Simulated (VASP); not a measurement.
The system is TaSb.

```
Sb Ta
1.0
     3.58865   -0.07994   -0.11678
    -0.07994    3.68788   -0.10024
    -0.11678   -0.10024    3.52906
Sb Ta
1 1
Direct
  0.99314 0.99948 0.99034
  0.49732 0.49664 0.54181
```

The cell was built by a generator and needn't be a form met in nature.

```yaml
Program: VASP 6.6.1
Task: relaxation of cell and atoms
Functional: r2SCAN
Potentials_or_basis: VASP PAW PBE potentials, release 64 (Sb, Ta_pv)
Cutoff: 600 eV
k_mesh: 5 × 5 × 5, shifted
Occupations: fermi-dirac, width 0.1 eV
Spin: no spin polarisation
```

At the start: pressure -16.0 GPa; volume 23.30 Å³/atom.

How do energy, volume and symmetry change on relaxing?

Over 13 steps the energy falls by 300.5 meV/atom and the volume is 19.66 Å³/atom (-15.6 %); space group Pm-3m (No. 221, to 0.05 Å).

Step by step:
```tsv
step	energy change (eV)	largest force (eV/Å)	pressure (GPa)	volume (Å³)
1	0.0000	0.5448	-16.00	46.59
2	0.3374	1.7707	47.01	32.52
3	-0.4845	0.8265	0.85	39.59
4	-0.4856	0.8437	1.73	39.36
5	-0.5673	0.5714	0.99	39.22
6	-0.5675	0.5754	0.97	39.23
7	-0.5923	0.2217	-1.78	39.81
8	-0.5932	0.1518	-2.32	39.94
9	-0.5945	0.1338	2.43	38.74
10	-0.6004	0.0555	0.08	39.30
11	-0.6009	0.0288	0.02	39.32
12	-0.6010	0.0209	0.00	39.32
13	-0.6010	0.0090	0.00	39.32
```

Final structure:
```yaml
crystal:
  lattice:
    - [3.40463, -0.00014, 0.00119]
    - [0.00018, 3.39699, 0.00078]
    - [-0.00115, -0.00086, 3.39993]
  atoms:
    - { symbol: Sb, position: [0.99532, 0.99817, 0.01626] }
    - { symbol: Ta, position: [0.49514, 0.49795, 0.51589] }
```

Caveat: the volume moved by over 15 % at a fixed basis, so the end points are rough; the PAW data sets were made with another functional, which shifts forces and pressure a little.

The r2SCAN cell relaxation behind this (2 atoms in its input) took 20 min of wall time on one MPI rank of Intel Xeon Platinum 8488C (Sapphire Rapids). Command: `mpirun -np 1 vasp_std > vasp.out`. The host was shared with other jobs.
